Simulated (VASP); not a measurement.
# NaF (I4/mmm) in VASP: single point with PBEsol

Aim: the single point of NaF with PBEsol.

Program: VASP 6.6.1. These are calculated values, not measurements. Logs are shortened: lines on timing, memory, paths and dates and some standing lists are left out, and cuts for length are marked.

## (1) The cell of the first run

The structure is tetragonal, space group I4/mmm (No. 139). Conventional cell: a = 3.373 Å, b = 3.373 Å, c = 4.651 Å, α = 90.00°, β = 90.00°, γ = 90.00°. F (site symmetry 4/mmm) has 6 Na at 2.33 to 2.39 Å within 3.1 Å. Na (site symmetry 4/mmm) has 6 F at 2.33 to 2.39 Å within 3.1 Å.

## (2) Single point, PBEsol

Input file INCAR:

```
SYSTEM = NaF
PREC = Accurate
ENCUT = 520
EDIFF = 1E-6
ISMEAR = 0
SIGMA = 0.01
LREAL = .False.
LASPH = .True.
NELM = 60
ALGO = Normal
ISIF = 2
LWAVE = .False.
LCHARG = .False.
GGA = PS
NBANDS = 22
```

Input file KPOINTS:

```
regular mesh
0
Gamma
  8 8 6
  0 0 0
```

Input file POSCAR:

```
NaF
1.0
    3.3730000000      0.0000000000      0.0000000000
    0.0000000000      3.3730000000      0.0000000000
    0.0000000000      0.0000000000      4.6509003579
F Na
2 2
Direct
    0.0000000000      0.0000000000      0.0000000000
    0.5000000000      0.5000000000      0.5000000000
    0.5000000000      0.5000000000      0.0000000000
    0.0000000000      0.0000000000      0.5000000000
```

Potentials or basis: VASP PAW PBE potentials, release 64 (F, Na_pv).

The run is started by

```
> cat potpaw_PBE.64/F/POTCAR potpaw_PBE.64/Na_pv/POTCAR > POTCAR
> mpirun -np 1 vasp_std > vasp.out
```

OUTCAR:

```text
SYSTEM = NaF
   PREC = Accurate
   ENCUT = 520
   EDIFF = 1E-6
   ISMEAR = 0
   LREAL = .False.
   LASPH = .True.
   NELM = 60
   ISIF = 2
   GGA = PS

 ion  position               nearest neighbor table
   1  0.000  0.000  0.000-   4 2.33   4 2.33
   2  0.500  0.500  0.500-   3 2.33   3 2.33
   3  0.500  0.500  0.000-   2 2.33   2 2.33
   4  0.000  0.000  0.500-   1 2.33   1 2.33

  LATTYP: Found a simple tetragonal cell.
 ALAT       =     3.3730000000
 C/A-ratio  =     1.3788616537

  Lattice vectors:

 A1 = (   3.3730000000,   0.0000000000,   0.0000000000)
 A2 = (   0.0000000000,   3.3730000000,   0.0000000000)
 A3 = (   0.0000000000,   0.0000000000,   4.6509003579)

Analysis of symmetry for initial positions (statically):
=====================================================================
 Subroutine PRICEL returns following result:

  LATTYP: Found a body centered tetragonal cell.
 ALAT       =     3.3730000000
 C/A-ratio  =     1.3788616537

  Lattice vectors:

 A1 = (  -1.6865000000,  -1.6865000000,  -2.3254501789)
 A2 = (   1.6865000000,   1.6865000000,  -2.3254501790)
 A3 = (   1.6865000000,  -1.6865000000,   2.3254501790)

   2 primitive cells build up your supercell.

 Routine SETGRP: Setting up the symmetry group for a
 simple tetragonal supercell.

 Subroutine GETGRP returns: Found 16 space group operations
 (whereof 16 operations were pure point group operations)
 out of a pool of 16 trial point group operations.

The static configuration has the point symmetry D_4h.

Analysis of symmetry for dynamics (positions and initial velocities):
=====================================================================
 Subroutine PRICEL returns following result:

  LATTYP: Found a body centered tetragonal cell.
 ALAT       =     3.3730000000
 C/A-ratio  =     1.3788616537

  Lattice vectors:

 A1 = (  -1.6865000000,  -1.6865000000,  -2.3254501789)
 A2 = (   1.6865000000,   1.6865000000,  -2.3254501790)
 A3 = (   1.6865000000,  -1.6865000000,   2.3254501790)

   2 primitive cells build up your supercell.

 Routine SETGRP: Setting up the symmetry group for a
 simple tetragonal supercell.

 Subroutine GETGRP returns: Found 16 space group operations
 (whereof 16 operations were pure point group operations)
 out of a pool of 16 trial point group operations.

The dynamic configuration has the point symmetry D_4h.

 Subroutine INISYM returns: Found 16 space group operations
 (whereof 16 operations are pure point group operations),
 and found     2 'primitive' translations

----------------------------------------------------------------------------------------

                                     Primitive cell

  volume of cell :      26.4569

  direct lattice vectors                    reciprocal lattice vectors
    -1.686500000 -1.686500000 -2.325450179    -0.000000000 -0.296471983 -0.215012132
     1.686500000  1.686500000 -2.325450179     0.296471983 -0.000000000 -0.215012132
     1.686500000 -1.686500000  2.325450179     0.296471983 -0.296471983  0.000000000

  length of vectors
     3.331108379  3.331108379  3.331108379     0.366231967  0.366231967  0.419274700

  position of ions in fractional coordinates (direct lattice)
     0.000000000  0.000000000  0.000000000
     0.500000000  0.500000000  0.000000000

  ion indices of the primitive-cell ions
   primitive index   ion index
                 1           1
                 2           4

----------------------------------------------------------------------------------------

 KPOINTS: regular mesh

Automatic generation of k-mesh.
 Grid dimensions read from file:
 generate k-points for:    8    8    6

 Generating k-lattice:

  Cartesian coordinates                     Fractional coordinates (reciprocal lattice)
     0.037058998  0.000000000  0.000000000     0.125000000  0.000000000  0.000000000
     0.000000000  0.037058998  0.000000000     0.000000000  0.125000000  0.000000000
     0.000000000  0.000000000  0.035835355     0.000000000  0.000000000  0.166666667

  Length of vectors
     0.037058998  0.037058998  0.035835355

  Shift w.r.t. Gamma in fractional coordinates (k-lattice)
     0.000000000  0.000000000  0.000000000

 Subroutine IBZKPT returns following result:
 ===========================================

 Found     60 irreducible k-points:

 Following reciprocal coordinates:
            Coordinates               Weight
  0.000000  0.000000  0.000000      1.000000
  0.125000  0.000000  0.000000      4.000000
  0.250000  0.000000  0.000000      4.000000
  0.375000  0.000000  0.000000      4.000000
  0.500000  0.000000  0.000000      2.000000
  0.125000  0.125000  0.000000      4.000000
[... 16 lines left out ...]
  0.375000  0.125000  0.166667     16.000000
  0.500000  0.125000  0.166667      8.000000
 [... further k-points ...]
   k-points           NKPTS =     60   k-points in BZ     NKDIM =     60   number of bands    NBANDS=     22
   number of dos      NEDOS =    301   number of ions     NIONS =      4
   total plane-waves  NPLWV =  28224
   dimension x,y,z NGX =    28 NGY =   28 NGZ =   36
   dimension x,y,z NGXF=    56 NGYF=   56 NGZF=   72
   ions per type =               2   2
   NGX,Y,Z   is equivalent  to a cutoff of  13.80, 13.80, 12.87 a.u.
   NGXF,Y,Z  is equivalent  to a cutoff of  27.60, 27.60, 25.74 a.u.
 SYSTEM =  NaF
   PREC   = accura    normal or accurate (medium, high low for compatibility)
   ISTART =      0    job   : 0-new  1-cont  2-samecut
   ICHARG =      2    charge: 1-file 2-atom 10-const
   ISPIN  =      1    spin polarized calculation?
   LNONCOLLINEAR =      F non collinear calculations
   LSORBIT =      F    spin-orbit coupling
   LASPH  =      T    aspherical Exc in radial PAW
   ENCUT  =  520.0 eV  38.22 Ry    6.18 a.u.   6.27  6.27  8.65*2*pi/ulx,y,z
   NELM   =     60;   NELMIN=  2; NELMDL= -5     # of ELM steps
   EDIFF  = 0.1E-05   stopping-criterion for ELM
   LREAL  =      F    real-space projection
   EDIFFG = 0.1E-04   stopping-criterion for IOM
   NSW    =      0    number of steps for IOM
   IBRION =     -1    ionic relax: 0-MD 1-quasi-New 2-CG
   NFREE  =      0    steps in history (QN), initial steepest desc. (CG)
   ISIF   =      2    stress and relaxation
   ISYM   =      2    0-nonsym 1-usesym 2-fastsym
   POTIM  = 0.5000    time-step for ionic-motion
   TEBEG  =    0.0;   TEEND  =   0.0 temperature during run
   PSTRESS=    0.0 pullay stress
   NELECT =      28.0000    total number of electrons
   NUPDOWN=      -1.0000    fix difference up-down
   EMIN   =  10.00;   EMAX   =-10.00  energy-range for DOS
   EFERMI =   0.00;   METHOD = LEGACY
   ISMEAR =     0;   SIGMA  =   0.01  broadening in eV -4-tet -1-fermi 0-gaus
   EFERMI_NEDOS =   21; number of points for ismear=-14 and -15
   IALGO  =     38    algorithm
   IMIX   =      4    mixing-type and parameters
     AMIX     =   0.40;   BMIX     =  1.00
     AMIX_MAG =   1.60;   BMIX_MAG =  1.00
  volume/ion in A,a.u.               =      13.23        89.27
  Fermi-wavevector in a.u.,A,eV,Ry     =   1.324151  2.502283 23.856137  1.753377
  Thomas-Fermi vector in A             =   2.453707
   LORBIT       =      0    0 simple, 1 ext, 2 COOP (PROOUT), +10 PAW based schemes
   GGA     = PS    functional components
   LHFCALC =     F    Hartree Fock is set to
   AEXX    =    0.0000 exact exchange contribution
   IVDW    =     0    specifies the selected vdW correction
   LEPSILON=     F    determine dielectric tensor
   LRPA    =     F    only Hartree local field effects (RPA)
 non-spin polarized calculation
 Gauss-broadening in eV      SIGMA  =   0.01
  energy-cutoff  :      520.00
  volume of cell :       52.91
 maximum number of plane-waves:      1465
 NGX is ok and might be reduce to    28
   NGX = 13   NGY = 13   NGZ = 17

 number of electron      28.0000024 magnetization

 Free energy of the ion-electron system (eV)
  ---------------------------------------------------
  ext. energy  EPLUGINS =         0.00000000
  ---------------------------------------------------
  free energy    TOTEN  =       -17.50814714 eV

  energy without entropy =      -17.50814714  energy(sigma->0) =      -17.50814714

 E-fermi :  -2.3795     XC(G=0):  -9.0290

 val. band max:       -2.4237725325   @ k =   0.0000   0.0000   0.0000
 cond. band min:       3.4282832114   @ k =   0.0000   0.0000   0.0000
 fundamental gap:      5.8520557439
 Fermi energy:        -2.3795351253

 k-point     1 :       0.0000    0.0000    0.0000
  band No.  band energies     occupation
      1     -21.4934      2.00000
      2     -21.4323      2.00000
      3     -21.4323      2.00000
      4     -21.3848      2.00000
      5     -21.3846      2.00000
      6     -21.3846      2.00000
[... 14 lines left out ...]
     21      16.1101      0.00000
     22      16.2494      0.00000

 k-point     2 :       0.1250    0.0000    0.0000
  band No.  band energies     occupation
      1     -21.5929      2.00000
      2     -21.5467      2.00000
      3     -21.4879      2.00000
      4     -21.4290      2.00000
      5     -21.3849      2.00000
      6     -21.3795      2.00000
[... 14 lines left out ...]
     21      16.1102      0.00000
     22      16.1408      0.00000

 k-point     3 :       0.2500    0.0000    0.0000
  band No.  band energies     occupation
      1     -21.7593      2.00000
      2     -21.7112      2.00000
      3     -21.4728      2.00000
      4     -21.4202      2.00000
      5     -21.3898      2.00000
      6     -21.3865      2.00000
[... 14 lines left out ...]
     21      16.0549      0.00000
     22      16.3759      0.00000
[... 476 lines left out ...]
 k-point    23 :       0.3750    0.1250    0.1667
  band No.  band energies     occupation
      1     -21.8817      2.00000
      2     -21.8580      2.00000
      3     -21.4349      2.00000
      4     -21.4155      2.00000
      5     -21.4001      2.00000
      6     -21.3979      2.00000
[... 14 lines left out ...]
     21      15.5946      0.00000
     22      16.5289      0.00000

 k-point    24 :       0.5000    0.1250    0.1667
  band No.  band energies     occupation
      1     -21.8978      2.00000
      2     -21.8978      2.00000
      3     -21.4169      2.00000
      4     -21.4169      2.00000
      5     -21.4044      2.00000
      6     -21.4044      2.00000
[... 14 lines left out ...]
     21      16.0609      0.00000
     22      16.0609      0.00000

 [... further k-points ...]
[... 5 lines left out ...]
  --------------------------------------------------------------------------------------
  -------------------------------------------------------------------------------------
  Total       -1.0711501     -1.0711501     -0.5760076      0.0000000      0.0000000      0.0000000
  in kB      -32.4333049    -32.4333049    -17.4409071      0.0000000      0.0000000      0.0000000
  external PRESSURE =     -27.4358389 kB  Pullay stress =       0.0000000 kB

 VOLUME and BASIS-vectors are now :
 -----------------------------------------------------------------------------
  energy-cutoff  :      520.00
  volume of cell :       52.91
      direct lattice vectors                 reciprocal lattice vectors
     3.373000000  0.000000000  0.000000000     0.296471983  0.000000000  0.000000000
     0.000000000  3.373000000  0.000000000     0.000000000  0.296471983  0.000000000
     0.000000000  0.000000000  4.650900358     0.000000000  0.000000000  0.215012132

 POSITION                                       TOTAL-FORCE (eV/Angst)
 -----------------------------------------------------------------------------------
      0.00000      0.00000      0.00000        -0.000000     -0.000000      0.000000
      1.68650      1.68650      2.32545        -0.000000     -0.000000     -0.000000
      1.68650      1.68650      0.00000         0.000000      0.000000      0.000000
      0.00000      0.00000      2.32545        -0.000000     -0.000000      0.000000
 -----------------------------------------------------------------------------------
    total drift:                                0.000000      0.000000      0.000000

  FREE ENERGIE OF THE ION-ELECTRON SYSTEM (eV)
  ---------------------------------------------------
  free  energy   TOTEN  =       -17.5081471392 eV

  energy  without entropy=      -17.5081471392  energy(sigma->0) =      -17.50814714
```

Wall time 26 s (1 thread of Intel Xeon Platinum 8559C (Emerald Rapids), shared host); peak memory 0.2 GiB.

What came out:

| Quantity | Value |
| --- | --- |
| Free energy | -17.5081 eV |
| Pressure | -2.7 GPa |
| Band gap on the k mesh | 5.85 eV |

Caveat: the PAW data sets were made with another functional, which shifts forces and pressure a little.
